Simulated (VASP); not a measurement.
These are PBEsol GGA, VASP's PBE PAW potentials (set 64) (plane waves; VASP) values and carry that method's errors.

A VASP calculation is set up with these files.

POSCAR:
```
MnSb
1
    1.9524637088    -3.3817664158     0.0000000000
    1.9524637088     3.3817664158     0.0000000000
    0.0000000000     0.0000000000     5.3353932205
Mn Sb
2 2
Direct
  0.0000000000   0.0000000000   0.5000000000
  0.0000000000   0.0000000000   0.0000000000
  0.3333330000   0.6666670000   0.2500000000
  0.6666670000   0.3333330000   0.7500000000
```

INCAR:
```
EDIFF = 1E-7   # SCF stop (eV)
GGA = PS   # PBEsol
SIGMA = 0.1
PREC = Accurate
MAGMOM = 2.9 2.9 -0.1 -0.1
ISMEAR = 1   # Methfessel-Paxton
LASPH = .TRUE.
SYSTEM = MnSb
ALGO = Normal
ISIF = 4   # ions and shape, fixed volume
LORBIT = 10
LMAXMIX = 4
LREAL = .FALSE.
EDIFFG = -0.01
NSW = 30   # most ionic steps
IBRION = 2   # conjugate gradients
LCHARG = .FALSE.
NELM = 100   # most electronic steps
ISPIN = 2   # spin-polarised
LWAVE = .FALSE.
ENCUT = 520
```

File KPOINTS:
```
Automatic mesh
0
Gamma
9 9 6
0 0 0
```

POTCAR, in this order: Mn_pv Sb (PBE.64 set). Program: vasp_std.

What VASP printed:

OSZICAR:
```
       N       E                     dE             d eps       ncg     rms          rms(c)
DAV:   1     0.326965402374E+03    0.32697E+03   -0.19039E+04  5304   0.148E+03
DAV:   2    -0.126048600716E+02   -0.33957E+03   -0.32912E+03  4902   0.412E+02
DAV:   3    -0.300723916592E+02   -0.17468E+02   -0.16864E+02  5793   0.103E+02
DAV:   4    -0.304495563282E+02   -0.37716E+00   -0.37584E+00  5234   0.147E+01
DAV:   5    -0.304573258766E+02   -0.77695E-02   -0.77681E-02  5773   0.243E+00    0.171E+01
DAV:   6    -0.312379064195E+02   -0.78058E+00   -0.32839E+01  5188   0.586E+01    0.171E+01
DAV:   7    -0.284531413812E+02    0.27848E+01   -0.13107E+01  5036   0.402E+01    0.596E+00
DAV:   8    -0.284420597062E+02    0.11082E-01   -0.65737E-01  4969   0.455E+00    0.234E+00
DAV:   9    -0.284123664882E+02    0.29693E-01   -0.13043E-01  5229   0.344E+00    0.676E-01
DAV:  10    -0.284130791510E+02   -0.71266E-03   -0.68571E-03  5125   0.709E-01    0.454E-01
DAV:  11    -0.284133921547E+02   -0.31300E-03   -0.95137E-04  5591   0.239E-01    0.216E-01
DAV:  12    -0.284134238000E+02   -0.31645E-04   -0.27346E-04  5132   0.105E-01    0.110E-01
DAV:  13    -0.284134112610E+02    0.12539E-04   -0.12894E-04  5347   0.729E-02    0.379E-02
DAV:  14    -0.284134057115E+02    0.55495E-05   -0.17160E-05  5446   0.319E-02    0.152E-02
DAV:  15    -0.284134062135E+02   -0.50199E-06   -0.14725E-06  5041   0.125E-02    0.733E-03
DAV:  16    -0.284134057677E+02    0.44586E-06   -0.39329E-07  3726   0.543E-03    0.232E-03
DAV:  17    -0.284134057054E+02    0.62276E-07   -0.75331E-08  2455   0.226E-03
   1 F= -.28413406E+02 E0= -.28413440E+02  d E =-.284134E+02  mag=     5.0204
       N       E                     dE             d eps       ncg     rms          rms(c)
DAV:   1    -0.284135520022E+02   -0.14623E-03   -0.34144E-03  4953   0.456E-01    0.846E-02
DAV:   2    -0.284134560548E+02    0.95947E-04   -0.18193E-04  5481   0.138E-01    0.459E-02
DAV:   3    -0.284134436377E+02    0.12417E-04   -0.10790E-04  5252   0.115E-01    0.365E-02
DAV:   4    -0.284134320623E+02    0.11575E-04   -0.35776E-05  5251   0.610E-02    0.121E-02
DAV:   5    -0.284134323678E+02   -0.30544E-06   -0.20108E-06  5010   0.106E-02    0.829E-03
DAV:   6    -0.284134329897E+02   -0.62194E-06   -0.72788E-07  4920   0.738E-03    0.476E-03
DAV:   7    -0.284134331827E+02   -0.19297E-06   -0.40955E-07  4593   0.461E-03    0.245E-03
DAV:   8    -0.284134331564E+02    0.26329E-07   -0.55951E-08  2414   0.221E-03
   2 F= -.28413433E+02 E0= -.28413471E+02  d E =-.274510E-04  mag=     5.0138
```

OUTCAR:
```
------------------------ aborting loop because EDIFF is reached ----------------------------------------
  FORCE on cell =-STRESS in cart. coord.  units (eV):
  Direction    XX          YY          ZZ          XY          YZ          ZX
  --------------------------------------------------------------------------------------
  Total        2.2911975      2.2911976      2.2486423     -0.0000000      0.0000000     -0.0000000
  in kB       52.1014863     52.1014887     51.1337875     -0.0000000      0.0000000     -0.0000000
  external PRESSURE =      51.7789208 kB  Pullay stress =       0.0000000 kB
  volume of cell :       70.46
      direct lattice vectors                 reciprocal lattice vectors
     1.952960988 -3.382627733 -0.000000000     0.256021499 -0.147814078  0.000000000
     1.952960988  3.382627733 -0.000000000     0.256021499  0.147814078  0.000000000
     0.000000000  0.000000000  5.332676474     0.000000000 -0.000000000  0.187523096
 POSITION                                       TOTAL-FORCE (eV/Angst)
 -----------------------------------------------------------------------------------
      0.00000     -0.00000      2.66634         0.000000     -0.000000      0.000000
      0.00000     -0.00000      5.33268         0.000000      0.000000      0.000000
      1.95296      1.12754      1.33317         0.000000     -0.000000      0.000000
      1.95296     -1.12754      3.99951        -0.000000     -0.000000     -0.000000
 -----------------------------------------------------------------------------------
    total drift:                                0.000000      0.000000      0.000000
  FREE ENERGIE OF THE ION-ELECTRON SYSTEM (eV)
  ---------------------------------------------------
  free  energy   TOTEN  =       -28.4134331564 eV

  energy  without entropy=      -28.4135467853  energy(sigma->0) =      -28.41347103

 total charge

# of ion       s       p       d       tot
------------------------------------------
    1        0.315   6.294   5.207  11.817
    2        0.315   6.294   5.207  11.817
    3        1.114   1.346   0.076   2.537
    4        1.114   1.346   0.076   2.537
--------------------------------------------------
tot          2.859  15.281  10.567  28.707

 magnetization (x)

# of ion       s       p       d       tot
------------------------------------------
    1        0.025   0.027   2.484   2.536
    2        0.025   0.027   2.484   2.536
    3       -0.010  -0.095   0.006  -0.100
    4       -0.010  -0.095   0.006  -0.100
--------------------------------------------------
tot          0.030  -0.136   4.979   4.873

 reached required accuracy - stopping structural energy minimisation
```
(Selected blocks of OUTCAR.)

CONTCAR:
```
MnSb
   1.00000000000000
     1.9529609883710746   -3.3826277333212103   -0.0000000000000000
     1.9529609883710746    3.3826277333212103   -0.0000000000000000
     0.0000000000000000    0.0000000000000000    5.3326764735001912
  Mn              Sb
     2     2
Direct
     0.0000000000000000    0.0000000000000000    0.5000000000000000
     0.0000000000000000    0.0000000000000000    1.0000000000000000
     0.3333330000000032    0.6666669999999968    0.2500000000000000
     0.6666669999999968    0.3333330000000032    0.7500000000000000
```

**OUTCAR**
```
 val. band max:        9.9652546685   @ k =   0.1111   0.0000   0.5000

 cond. band min:       9.9752674098   @ k =   0.2222   0.1111   0.1667


 Fermi energy:         9.9737655122

 spin component 1

 k-point     1 :       0.0000    0.0000    0.0000
  band No.  band energies     occupation
      1     -39.2598      1.00000
      2     -39.2598      1.00000
      3     -39.2394      1.00000
      4     -39.2394      1.00000
      5     -39.0489      1.00000
      6     -38.8510      1.00000
      7      -2.9165      1.00000
      8       1.2176      1.00000
      9       3.4585      1.00000
     10       5.6995      1.00000
     11       5.6995      1.00000
     12       6.7075      1.00000
     13       7.1324      1.00000
     14       7.1324      1.00000
     15       7.6503      1.00000
     16       7.6503      1.00000
     17       8.7339      1.00000
     18       8.7339      1.00000
     19      10.5947     -0.00000
     20      10.7688     -0.00000
     21      10.7688     -0.00000
     22      13.2539      0.00000
     23      13.2539      0.00000
     24      13.2677      0.00000
     25      13.5121      0.00000

 k-point     2 :       0.1111    0.0000    0.0000
  band No.  band energies     occupation
      1     -39.2605      1.00000
      2     -39.2600      1.00000
      3     -39.2399      1.00000
      4     -39.2394      1.00000
      5     -39.0488      1.00000
      6     -38.8510      1.00000
      7      -2.7574      1.00000
      8       1.1968      1.00000
      9       3.6401      1.00000
     10       5.6817      1.00000
     11       5.7509      1.00000
     12       6.6546      1.00000
     13       7.0163      1.00000
     14       7.0567      1.00000
     15       7.5225      1.00000
     16       7.6949      1.00000
     17       8.7048      1.00000
     18       8.7336      1.00000
     19       9.8555      1.03517
     20      10.3486     -0.00000
     21      10.5283     -0.00000
...
```

Unless said otherwise, spin-orbit coupling is left out, though it shifts the bands of the heavy elements here.

The compound is MnSb in the NiAs type structure. This cell is one point of a volume scan, at 0.94 of the reference volume. Symmetry was kept, so distortions that lower it aren't found.
